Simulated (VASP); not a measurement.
# Cu3TeS3ICl (a cell with a defect) in VASP: single point with PBE

Aim: the single point of Cu3TeS3ICl (a cell with a defect) with PBE.

Everything below comes from runs of VASP 6.6.1. Logs are shortened: lines on timing, memory, paths and dates and some standing lists are left out, and cuts for length are marked.

## 1. The cell of the first run

The cell holds a defect, 9 atoms: a = 5.940 Å, b = 5.850 Å, c = 5.999 Å, α = 84.30°, β = 83.88°, γ = 84.13°.

## 2. Single point, PBE, collinear spin

The input, INCAR:

```
PREC = Accurate
ENCUT = 520
EDIFF = 1E-6
ISMEAR = -1
SIGMA = 0.1
LREAL = False
LASPH = True
NELM = 150
ALGO = Normal
ISIF = 2
LWAVE = False
LCHARG = False
ISPIN = 2
MAGMOM = 0 0 1 1 1 0 0 0 0
LORBIT = 11
LMAXMIX = 4
GGA = PE
NELECT = 70.0
NBANDS = 50
```

The input, KPOINTS:

```
Automatic mesh
0
Gamma
  3 3 3
  0.5 0 0
```

The input, POSCAR:

```
Cu3TeS3ICl
1.0
    3.9828230000      2.2818950000      3.7696470000
   -3.9163600000      2.2659850000      3.7088520000
    0.0194530000     -4.6436210000      3.7979210000
Te Cl Cu S I
1 1 3 3 1
Direct
    0.2520020000      0.2561770000      0.2513280000
    0.5622820000      0.5930940000      0.5676220000
    0.7835660000      0.2052520000      0.7900830000
    0.7591430000      0.7865440000      0.1998270000
    0.1856800000      0.8098240000      0.7453710000
    0.9720040000      0.4709160000      0.9527180000
    0.9950400000      0.9646260000      0.4491790000
    0.4417330000      0.9642450000      0.9770790000
    0.2398300000      0.7270910000      0.2005970000
```

Potentials or basis: VASP PAW PBE potentials, release 64 (Te, Cl, Cu, S, I).

The run is started by

```bash
> cat potpaw_PBE.64/Te/POTCAR potpaw_PBE.64/Cl/POTCAR potpaw_PBE.64/Cu/POTCAR potpaw_PBE.64/S/POTCAR potpaw_PBE.64/I/POTCAR > POTCAR
> mpirun -np 1 vasp_std > vasp.out
```

OUTCAR:

```text
PREC = Accurate
   ENCUT = 520
   EDIFF = 1E-6
   ISMEAR = -1
   LREAL = False
   LASPH = True
   NELM = 150
   ISIF = 2
   ISPIN = 2
   LORBIT = 11
   GGA = PE
   NELECT = 70.0

 ion  position               nearest neighbor table
   1  0.252  0.256  0.251-   7 2.53   8 2.58   6 2.70   9 2.74   9 3.15
   2  0.562  0.593  0.568-   4 2.60   5 2.63   9 3.06
   3  0.784  0.205  0.790-   6 2.35   8 2.67   7 2.72
   4  0.759  0.787  0.200-   8 2.51   7 2.52   2 2.60   6 2.62   9 2.84   9 3.14
   5  0.186  0.810  0.745-   7 2.27   8 2.46   6 2.60   2 2.63   9 2.77
   6  0.972  0.471  0.953-   3 2.35   5 2.60   4 2.62   1 2.70   9 2.90
   7  0.995  0.965  0.449-   5 2.27   9 2.41   4 2.52   1 2.53   3 2.72
   8  0.442  0.964  0.977-   9 2.19   5 2.46   4 2.51   1 2.58   3 2.67
   9  0.240  0.727  0.201-   8 2.19   7 2.41   1 2.74   5 2.77   4 2.84   6 2.90   2 3.06   4 3.14
                             1 3.15

  LATTYP: Found a triclinic cell.
 ALAT       =     5.9397106280
 B/A-ratio  =     1.3434098412
 C/A-ratio  =     0.9849777171
 COS(alpha) =     0.0014195002
 COS(beta)  =     0.1022623368
 COS(gamma) =     0.6642397315

  Lattice vectors:

 A1 = (   3.9828230000,   2.2818950000,   3.7696470000)
 A2 = (   3.9633700000,   6.9255160000,  -0.0282740000)
 A3 = (  -3.9163600000,   2.2659850000,   3.7088520000)

Analysis of symmetry for initial positions (statically):
=====================================================================
 Subroutine PRICEL returns:
 Original cell was already a primitive cell.

 Routine SETGRP: Setting up the symmetry group for a
 triclinic supercell.

 Subroutine GETGRP returns: Found  1 space group operations
 (whereof  1 operations were pure point group operations)
 out of a pool of  2 trial point group operations.

The static configuration has the point symmetry C_1 .

Analysis of symmetry for dynamics (positions and initial velocities):
=====================================================================
 Subroutine PRICEL returns:
 Original cell was already a primitive cell.

 Routine SETGRP: Setting up the symmetry group for a
 triclinic supercell.

 Subroutine GETGRP returns: Found  1 space group operations
 (whereof  1 operations were pure point group operations)
 out of a pool of  2 trial point group operations.

The dynamic configuration has the point symmetry C_1 .
[... 159 lines left out ...]
  ---------------------------------------------------
  ext. energy  EPLUGINS =         0.00000000
  ---------------------------------------------------
  free energy    TOTEN  =       -29.21853970 eV

  energy without entropy =      -29.05235851  energy(sigma->0) =      -29.13544910

 E-fermi :   4.7159     XC(G=0):  -9.2266

 val. band max:        4.6978341261   @ k =  -0.1667  -0.3333   0.3333
 cond. band min:       4.7746668208   @ k =   0.1667  -0.3333   0.3333
 fundamental gap:      0.0768326946
 Fermi energy:         4.7158737133

 spin component 1

 k-point     1 :       0.1667    0.0000   -0.0000
  band No.  band energies     occupation
      1     -12.8064      1.00000
      2      -9.9833      1.00000
      3      -9.6317      1.00000
      4      -8.3192      1.00000
      5      -7.7590      1.00000
      6      -6.6024      1.00000
[... 689 lines left out ...]
     46      10.6710      0.00000
     47      10.9015      0.00000
 Fermi energy:         4.7158737133

 spin component 2

 k-point     1 :       0.1667    0.0000   -0.0000
  band No.  band energies     occupation
      1     -12.8064      1.00000
      2      -9.9833      1.00000
      3      -9.6317      1.00000
      4      -8.3192      1.00000
      5      -7.7590      1.00000
      6      -6.6024      1.00000
[... 689 lines left out ...]
     46      10.6710      0.00000
     47      10.9015      0.00000
 [bands above 47 left out]

------------------------ aborting loop because EDIFF is reached ----------------------------------------

  FORCE on cell =-STRESS in cart. coord.  units (eV):
  Direction    XX          YY          ZZ          XY          YZ          ZX
  --------------------------------------------------------------------------------------
  -------------------------------------------------------------------------------------
  Total       -3.7482011     -0.4644255     -0.1154220      1.1099280      5.1893948     -8.8766306
  in kB      -29.2419890     -3.6232647     -0.9004767      8.6592211     40.4856142    -69.2519761
  external PRESSURE =     -11.2552435 kB  Pullay stress =       0.0000000 kB

 VOLUME and BASIS-vectors are now :
 -----------------------------------------------------------------------------
  energy-cutoff  :      520.00
  volume of cell :      205.37
      direct lattice vectors                 reciprocal lattice vectors
     3.982823000  2.281895000  3.769647000     0.125768886  0.072778563  0.088340301
    -3.916360000  2.265985000  3.708852000    -0.127437786  0.073299304  0.090273925
     0.019453000 -4.643621000  3.797921000    -0.000383477 -0.143817042  0.087462489

 POSITION                                       TOTAL-FORCE (eV/Angst)
 -----------------------------------------------------------------------------------
      0.00529     -0.01154      2.85461        -1.360447     -0.195403      0.616603
     -0.07226     -0.00881      6.47509         0.317232     -0.000805      0.199056
      2.33233     -1.41573      6.71569         0.002332      0.310006      0.487688
     -0.05297      2.58666      6.53780         0.206703     -0.065789     -0.326972
     -2.41753     -1.20247      6.53433         0.273846     -0.076198     -0.391166
      2.04558     -1.13896      9.02902         0.182441     -0.523874     -1.269715
      0.19398      2.37059      9.03455        -2.866624     -2.229251      1.503918
     -1.99798     -1.34423      8.95229         0.810382      5.318503      2.065918
     -1.88845      1.26335      4.36260         2.434135     -2.537188     -2.885329
 -----------------------------------------------------------------------------------
    total drift:                                0.001073     -0.001021      0.000124

  FREE ENERGIE OF THE ION-ELECTRON SYSTEM (eV)
  ---------------------------------------------------
  free  energy   TOTEN  =       -29.2185396958 eV

  energy  without entropy=      -29.0523585055  energy(sigma->0) =      -29.13544910

 total charge

# of ion       s       p       d       tot
------------------------------------------
    1        1.461   1.671   0.092   3.224
    2        1.605   3.432   0.000   5.037
    3        0.308   0.153   9.248   9.709
    4        0.273   0.194   9.272   9.739
    5        0.308   0.243   9.252   9.804
    6        1.371   2.194   0.000   3.565
    7        1.379   2.253   0.000   3.632
    8        1.383   2.275   0.000   3.658
    9        1.599   2.543   0.217   4.358
--------------------------------------------------
tot          9.689  14.957  28.081  52.726

 magnetization (x)

# of ion       s       p       d       tot
------------------------------------------
    1        0.000   0.000  -0.000   0.000
    2       -0.000   0.000   0.000   0.000
    3        0.000  -0.000   0.000   0.000
    4        0.000  -0.000   0.000   0.000
    5        0.000  -0.000   0.000   0.000
    6        0.000   0.000   0.000   0.000
    7       -0.000   0.000   0.000   0.000
    8       -0.000   0.000   0.000   0.000
    9        0.000   0.000  -0.000   0.000
--------------------------------------------------
tot          0.000   0.000   0.000   0.000
```

stdout:

```text
POSCAR found type information on POSCAR TeClCuS I
 POSCAR found :  5 types and       9 ions
 scaLAPACK will be used
 LDA part: xc-table for (Slater+PW92), standard interpolation
 POSCAR, INCAR and KPOINTS ok, starting setup
 FFT: planning ... GRIDC
 FFT: planning ... GRID_SOFT
 FFT: planning ... GRID
 WAVECAR not read
 entering main loop
 the old and the new charge density differ
 old charge density:    71.00000 new   70.00000
    0.357E+01
```

Wall time 8.6 min (1 thread of Intel Xeon Platinum 8488C (Sapphire Rapids), shared host); peak memory 0.55 GiB.

What came out:

```
Free energy                                           : -29.2185 eV
Largest force                                         : 5.763 eV/Å
Net moment                                            : 0.00 μB per cell
Valence electrons inside the program's atomic spheres : Te 3.22; Cl 5.04; Cu 9.71, 9.74, 9.80; S 3.56, 3.63, 3.66; I 4.36
```

Forces on the atoms (eV/Å):
```
Te  -1.360 -0.195  0.617
Cl   0.317 -0.001  0.199
Cu   0.002  0.310  0.488
Cu   0.207 -0.066 -0.327
Cu   0.274 -0.076 -0.391
S    0.182 -0.524 -1.270
S   -2.867 -2.229  1.504
S    0.810  5.319  2.066
I    2.434 -2.537 -2.885
```

Caveat: the cell carries a net charge on a neutralising background, which shifts energy and pressure; the cell is charged against a uniform background, so pressure and absolute levels hang on convention; spin-orbit coupling is left out, which moves the levels of the heavy elements.
